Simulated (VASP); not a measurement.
Output of a VASP run:

**OSZICAR**
```
       N       E                     dE             d eps       ncg     rms          rms(c)
DAV:   1     0.819049848375E+02    0.81905E+02   -0.66048E+03  3760   0.794E+02
DAV:   2    -0.993289911038E+01   -0.91838E+02   -0.88140E+02  4696   0.179E+02
DAV:   3    -0.144419281862E+02   -0.45090E+01   -0.44249E+01  4474   0.407E+01
DAV:   4    -0.145225854654E+02   -0.80657E-01   -0.80565E-01  4728   0.600E+00
DAV:   5    -0.145234954698E+02   -0.91000E-03   -0.90988E-03  4370   0.624E-01    0.141E+01
DAV:   6    -0.142450680793E+02    0.27843E+00   -0.23478E+00  3894   0.156E+01    0.988E+00
DAV:   7    -0.141346494913E+02    0.11042E+00   -0.53607E-01  3816   0.798E+00    0.461E+00
DAV:   8    -0.141191475374E+02    0.15502E-01   -0.63690E-02  4038   0.171E+00    0.148E+00
DAV:   9    -0.141127501763E+02    0.63974E-02   -0.16174E-02  3992   0.135E+00    0.528E-01
DAV:  10    -0.141128819019E+02   -0.13173E-03   -0.25591E-03  4258   0.350E-01    0.165E-01
DAV:  11    -0.141129582637E+02   -0.76362E-04   -0.22264E-04  4120   0.105E-01    0.622E-02
DAV:  12    -0.141129683590E+02   -0.10095E-04   -0.44977E-05  4316   0.427E-02    0.469E-02
DAV:  13    -0.141129649934E+02    0.33656E-05   -0.31864E-06  4066   0.129E-02    0.205E-02
DAV:  14    -0.141129667625E+02   -0.17691E-05   -0.13582E-06  3476   0.778E-03    0.119E-02
DAV:  15    -0.141129672746E+02   -0.51210E-06   -0.40535E-07  2522   0.431E-03
   1 F= -.14112967E+02 E0= -.14092305E+02  d E =-.413237E-01  mag=    -0.0000    -0.0000    -0.0000
```

**OUTCAR**
```
------------------------ aborting loop because EDIFF is reached ----------------------------------------
  FORCE on cell =-STRESS in cart. coord.  units (eV):
  Direction    XX          YY          ZZ          XY          YZ          ZX
  --------------------------------------------------------------------------------------
  Total        1.4376827      1.4376835      0.7542378      0.0000000     -0.0000000      0.0000000
  in kB       29.8936767     29.8936933     15.6828344      0.0000000     -0.0000000      0.0000000
  external PRESSURE =      25.1567348 kB  Pullay stress =       0.0000000 kB
  volume of cell :       77.05
      direct lattice vectors                 reciprocal lattice vectors
     4.035638000  0.000000000  0.000000000     0.247792295  0.143062908  0.000000000
    -2.017819000  3.494966000  0.000000000     0.000000000  0.286125816  0.000000000
     0.000000000  0.000000000  5.463100000     0.000000000  0.000000000  0.183046256
  FREE ENERGIE OF THE ION-ELECTRON SYSTEM (eV)
  ---------------------------------------------------
  free  energy   TOTEN  =       -14.1129672746 eV

  energy  without entropy=      -14.0716436101  energy(sigma->0) =      -14.09230544

 total charge

# of ion       s       p       d       tot
------------------------------------------
    1        1.397   1.865   0.065   3.327
    2        1.397   1.865   0.065   3.327
    3        0.675   0.652   8.055   9.382
--------------------------------------------------
tot          3.469   4.382   8.185  16.037

 magnetization (x)

# of ion       s       p       d       tot
------------------------------------------
    1        0.000   0.000   0.000   0.000
    2        0.000   0.000   0.000   0.000
    3        0.000  -0.000  -0.000  -0.000
--------------------------------------------------
tot          0.000  -0.000  -0.000  -0.000

 magnetization (y)

# of ion       s       p       d       tot
------------------------------------------
    1        0.000   0.000   0.000   0.000
    2        0.000   0.000   0.000   0.000
    3        0.000   0.000  -0.000   0.000
--------------------------------------------------
tot          0.000   0.000   0.000   0.000

 magnetization (z)

# of ion       s       p       d       tot
------------------------------------------
    1        0.000   0.000   0.000   0.000
    2        0.000   0.000   0.000   0.000
    3       -0.000   0.000  -0.000  -0.000
--------------------------------------------------
tot         -0.000   0.000  -0.000  -0.000

 Ion:    1  E_soc:     -0.2000975

 Ion:    2  E_soc:     -0.2000975

 Ion:    3  E_soc:     -0.6733885
```
(Selected blocks of OUTCAR.)

File POSCAR:
```
Te2Pt
1
    4.0356380000     0.0000000000     0.0000000000
   -2.0178190000     3.4949660000     0.0000000000
    0.0000000000     0.0000000000     5.4631000000
Te Pt
2 1
Direct
  0.6666670000   0.3333330000   0.7508600000
  0.3333330000   0.6666670000   0.2491400000
  0.0000000000   0.0000000000   0.0000000000
```

Problem. Reconstruct the remaining input files.

Solution. This is not unique; one that fits is the input of the run itself, PBE GGA with spin-orbit coupling, plane waves, VASP's PBE PAW potentials (set 64).

INCAR:
```
LCHARG = F
LNONCOLLINEAR = T
ALGO = Normal
SYSTEM = Te2Pt
MAGMOM = 9*0.0
ISIF = 2
EDIFF = 1E-6   ! SCF stop (eV)
ISMEAR = -1   ! Fermi-Dirac
PREC = Accurate
SIGMA = 0.1
LSORBIT = T
LREAL = F   ! projection in real space or not
ENCUT = 300
LMAXMIX = 6
LWAVE = F
NELM = 100   ! most electronic steps
LASPH = T   ! aspherical one-centre terms
GGA_COMPAT = F
LORBIT = 11   ! lm-projected
GGA = PE
```

**KPOINTS**
```
Automatic mesh
0
Gamma
9 9 6
0 0 0
```

POTCAR, in this order: Te Pt (PBE.64 set). Program: vasp_ncl.

At this cut-off the stress carries a Pulay error, which pulls relaxed volumes low.

The structure comes from a computed database's Te2Pt entry; how it stands against other phases isn't given here. The cell was not relaxed at this level. The run is one of a series of settings (GGA_COMPAT = .FALSE., LNONCOLLINEAR = .TRUE., LSORBIT = .TRUE., MAGMOM = 0.0 0.0 0.0 0.0 0.0 0.0 0.0 0.0 0.0, program vasp_ncl against the base run), some of them coarse on purpose.
